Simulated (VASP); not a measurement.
Calculation: r2SCAN meta-GGA, VASP's PBE PAW potentials (set 64) (plane waves; VASP).

VASP input:

**POSCAR**
```
NiO
1
   -0.0000000000     2.0943750939     2.0943750939
    2.0943750939     0.0000000000     2.0943750939
    2.0943750939     2.0943750939     0.0000000000
Ni O
1 1
Direct
  0.0000000000   0.0000000000   0.0000000000
  0.5000000000   0.5000000000   0.5000000000
```

File KPOINTS:
```
kpoints
0
G
  25 25 25
```

INCAR:
```
! general
SYSTEM  = NiO
PREC    = Accurate
ENCUT   = 520   ! plane-wave cut-off (eV)
LREAL   = .False.   ! projection in real space or not
LASPH   = .True.   ! aspherical one-centre terms
NBANDS  = 39

! electronic loop
EDIFF   = 1E-7
NELM    = 100
ALGO    = Normal   ! blocked Davidson
LMAXMIX = 4   ! l cut-off of mixed one-centre charges
LMIXTAU = .True.

! smearing
ISMEAR  = 0
SIGMA   = 0.01

! functional
METAGGA = R2SCAN

! spin
ISPIN   = 2   ! spin-polarised

! output
LWAVE   = .False.
LCHARG  = .False.
LORBIT  = 10
NEDOS   = 1001   ! DOS grid

! other
LOPTICS = .True.
LPEAD   = .True.
CSHIFT  = 0.1
```

POTCAR, in this order: Ni O (PBE.64 set). Program: vasp_std. The INCAR's line for the spin-polarised start is left out here.

Output of the run:

OUTCAR:
```
 ion  position               nearest neighbor table
   1  0.000  0.000  0.000-   2 2.09   2 2.09   2 2.09   2 2.09   2 2.09   2 2.09
   2  0.500  0.500  0.500-   1 2.09   1 2.09   1 2.09   1 2.09   1 2.09   1 2.09
  LATTYP: Found a face centered cubic cell.
 ALAT       =     4.1887501878
 Subroutine PRICEL returns:
 Original cell was already a primitive cell.
 Subroutine GETGRP returns: Found 48 space group operations
The static configuration has the point symmetry O_h .
The dynamic configuration has the point symmetry O_h .
The overall configuration has the point symmetry O_h .
 Subroutine INISYM returns: Found 48 space group operations
 Subroutine IBZKPT returns following result:
 Found    455 irreducible k-points:

 Following reciprocal coordinates:
            Coordinates               Weight
  0.000000  0.000000  0.000000      1.000000
  0.040000  0.000000  0.000000      8.000000
  0.080000  0.000000  0.000000      8.000000
  0.120000  0.000000  0.000000      8.000000
  0.160000  0.000000  0.000000      8.000000
  0.200000  0.000000  0.000000      8.000000
  0.240000  0.000000  0.000000      8.000000
  0.280000  0.000000  0.000000      8.000000
...
```

**OSZICAR**
```
       N       E                     dE             d eps       ncg     rms          rms(c)
DAV:   1     0.951955082931E+02    0.95196E+02   -0.54693E+03 82641   0.539E+02
DAV:   2    -0.167559967511E+02   -0.11195E+03   -0.95665E+02 73830   0.159E+02
DAV:   3    -0.250639095953E+02   -0.83079E+01   -0.79276E+01 86880   0.395E+01
DAV:   4    -0.251348732666E+02   -0.70964E-01   -0.70884E-01 81753   0.358E+00
DAV:   5    -0.251350183308E+02   -0.14506E-03   -0.14506E-03 82871   0.156E-01    0.153E+01
DAV:   6    -0.203469137735E+02    0.47881E+01   -0.10777E+01 87389   0.348E+01    0.194E+01
DAV:   7    -0.198801244019E+02    0.46679E+00   -0.16328E+00 87017   0.209E+01    0.844E+00
DAV:   8    -0.200912212744E+02   -0.21110E+00   -0.19386E-01 82683   0.339E+00    0.480E+00
DAV:   9    -0.201128298801E+02   -0.21609E-01   -0.23106E-02 91367   0.191E+00    0.843E-01
DAV:  10    -0.201100541917E+02    0.27757E-02   -0.10480E-02 89973   0.964E-01    0.483E-01
DAV:  11    -0.201108477913E+02   -0.79360E-03   -0.35289E-03 85005   0.443E-01    0.107E-01
DAV:  12    -0.201109155289E+02   -0.67738E-04   -0.14713E-04 88285   0.872E-02    0.273E-02
DAV:  13    -0.201109359846E+02   -0.20456E-04   -0.12496E-05 81881   0.213E-02    0.133E-02
DAV:  14    -0.201109383633E+02   -0.23788E-05   -0.25646E-06 81606   0.111E-02    0.331E-03
DAV:  15    -0.201109383629E+02    0.48180E-09   -0.31065E-07 79445   0.520E-03
   1 F= -.20110938E+02 E0= -.20110938E+02  d E =-.259473E-75  mag=     2.0000
 imaginary and real dielectric function
```

### OUTCAR
```
------------------------ aborting loop because EDIFF is reached ----------------------------------------
  FORCE on cell =-STRESS in cart. coord.  units (eV):
  Direction    XX          YY          ZZ          XY          YZ          ZX
  --------------------------------------------------------------------------------------
  Total        0.0063716      0.0063716      0.0063716      0.0000000     -0.0000000      0.0000000
  in kB        0.5556075      0.5556075      0.5556075      0.0000000     -0.0000000      0.0000000
  external PRESSURE =       0.5556075 kB  Pullay stress =       0.0000000 kB
  volume of cell :       18.37
      direct lattice vectors                 reciprocal lattice vectors
     0.000000000  2.094375094  2.094375094    -0.238734695  0.238734695  0.238734695
     2.094375094  0.000000000  2.094375094     0.238734695 -0.238734695  0.238734695
     2.094375094  2.094375094  0.000000000     0.238734695  0.238734695 -0.238734695
 POSITION                                       TOTAL-FORCE (eV/Angst)
 -----------------------------------------------------------------------------------
      0.00000      0.00000      0.00000         0.000000      0.000000     -0.000000
      2.09438      2.09438      2.09438        -0.000000     -0.000000      0.000000
 -----------------------------------------------------------------------------------
    total drift:                                0.000000     -0.000000     -0.000000
  FREE ENERGIE OF THE ION-ELECTRON SYSTEM (eV)
  ---------------------------------------------------
  free  energy   TOTEN  =       -20.1109383629 eV

  energy  without entropy=      -20.1109383629  energy(sigma->0) =      -20.11093836

 total charge

# of ion       s       p       d       tot
------------------------------------------
    1        0.334   0.412   8.167   8.913
    2        1.555   3.491   0.000   5.045
--------------------------------------------------
tot          1.889   3.903   8.167  13.958

 magnetization (x)

# of ion       s       p       d       tot
------------------------------------------
    1        0.011   0.012   1.671   1.693
    2        0.028   0.248   0.000   0.276
--------------------------------------------------
tot          0.039   0.259   1.671   1.969

 plasma frequency squared (from intraband transitions) (eV^2)
  --------------------------------------------------------------------------------------
       0.000       0.000       0.000
       0.000       0.000       0.000
       0.000       0.000       0.000

 plasma frequency squared (from interband transitions, int dw w eps(2)(w)) (eV^2)
  --------------------------------------------------------------------------------------
     835.452       0.000       0.000      -0.000      -0.000       0.000
       0.000       0.000     835.452       0.000       0.000       0.000
      -0.000      -0.000       0.000      -0.000     835.452       0.000
```
(Selected blocks of OUTCAR.)

The run has a spin-polarised start. With one Ni per cell, the order is ferromagnetic. NiO's ground state is antiferromagnetic and needs a larger cell, so this run shows a higher magnetic state.

The structure comes from a computed database's NiO entry (Fm-3m); how it stands against other phases isn't given here. It was relaxed first.
